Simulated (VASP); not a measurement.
All values below come from LDA (Ceperley-Alder, Perdew-Zunger), VASP's LDA PAW potentials (set 64) (plane waves; VASP).

VASP input:

File KPOINTS:
```
k-points along high-symmetry lines
15
Line-mode
Reciprocal
  0.000000   0.000000   0.000000 ! GAMMA
  0.500000  -0.500000   0.500000 ! H

  0.500000  -0.500000   0.500000 ! H
  0.000000   0.000000   0.500000 ! N

  0.000000   0.000000   0.500000 ! N
  0.000000   0.000000   0.000000 ! GAMMA

  0.000000   0.000000   0.000000 ! GAMMA
  0.250000   0.250000   0.250000 ! P

  0.250000   0.250000   0.250000 ! P
  0.500000  -0.500000   0.500000 ! H

  0.250000   0.250000   0.250000 ! P
  0.000000   0.000000   0.500000 ! N
```

File POSCAR:
```
Mo
2.6994240
 -0.5773502744   0.5773502744   0.5773502744
  0.5773502744  -0.5773502744   0.5773502744
  0.5773502744   0.5773502744  -0.5773502744
Mo
1
Direct
  0.0000000000   0.0000000000   0.0000000000
```

INCAR:
```
ALGO=Normal
EDIFF=1E-7
ENCUT=520
ICHARG=11
ISMEAR=0
LASPH=.TRUE.
LCHARG=.FALSE.
LMAXMIX=4
LORBIT=11
LREAL=.FALSE.
LWAVE=.FALSE.
NELM=100
PREC=Accurate
SIGMA=0.05
SYSTEM=Mo
```

POTCAR, in this order: Mo_sv (LDA.64 set). Program: vasp_std. Read from the step before: CHGCAR.

The resulting files:

File OSZICAR:
```
       N       E                     dE             d eps       ncg     rms          rms(c)
DAV:   1     0.973136613050E+02    0.97314E+02   -0.83304E+03  1991   0.132E+03
DAV:   2    -0.115091997641E+02   -0.10882E+03   -0.10498E+03  2100   0.359E+02
DAV:   3    -0.129062403370E+02   -0.13970E+01   -0.13743E+01  2175   0.416E+01
DAV:   4    -0.129102180649E+02   -0.39777E-02   -0.39770E-02  2233   0.260E+00
DAV:   5    -0.129102435985E+02   -0.25534E-04   -0.25532E-04  2244   0.195E-01
DAV:   6    -0.129102439696E+02   -0.37117E-06   -0.37184E-06  2191   0.208E-02
DAV:   7    -0.129102439760E+02   -0.64019E-08   -0.69893E-08  1981   0.235E-03
   1 F= -.12910244E+02 E0= -.12909880E+02  d E =-.728304E-03
```

OUTCAR:
```
 val. band max:       13.3841313596   @ k =   0.1071  -0.1071   0.1071

 cond. band min:      13.4069009776   @ k =   0.0000   0.0000   0.3929



 k-point     1 :       0.0000    0.0000    0.0000
  band No.  band energies     occupation
      1     -47.9646      2.00000
      2     -21.3262      2.00000
      3     -21.3262      2.00000
      4     -21.3262      2.00000
      5       5.6600      2.00000
      6      11.5450      2.00000
      7      11.5450      2.00000
      8      11.5450      2.00000
      9      14.6666      0.00000
     10      14.6666      0.00000
     11      27.8588      0.00000

 k-point     2 :       0.0357   -0.0357    0.0357
  band No.  band energies     occupation
      1     -47.9571      2.00000
      2     -21.3559      2.00000
      3     -21.3393      2.00000
      4     -21.3393      2.00000
      5       5.7785      2.00000
      6      11.5367      2.00000
      7      11.5367      2.00000
      8      11.5965      2.00000
      9      14.5042      0.00000
     10      14.7226      0.00000
     11      28.0112      0.00000

 k-point     3 :       0.0714   -0.0714    0.0714
  band No.  band energies     occupation
      1     -47.9350      2.00000
      2     -21.4406      2.00000
      3     -21.3778      2.00000
      4     -21.3778      2.00000
      5       6.1235      2.00000
      6      11.5220      2.00000
      7      11.5220      2.00000
      8      11.7505      2.00000
      9      14.0502      0.00000
     10      14.8854      0.00000
     11      28.4281      0.00000

 k-point     4 :       0.1071   -0.1071    0.1071
  band No.  band energies     occupation
      1     -47.8999      2.00000
      2     -21.5685      2.00000
      3     -21.4400      2.00000
      4     -21.4400      2.00000
      5       6.6625      2.00000
      6      11.5258      2.00000
      7      11.5258      2.00000
      8      12.0042      2.00000
      9      13.3841      1.19491
     10      15.1387      0.00000
...
```

The density is held fixed in this step, so its total energy and stress have no physical meaning.

The crystal is Mo in the bcc structure, a metal. The "val. band max" and "cond. band min" in OUTCAR are only the sampled levels just below and above the Fermi level, not the edges of a gap, and the occupations rest on the k-points of the path alone. It was relaxed first.
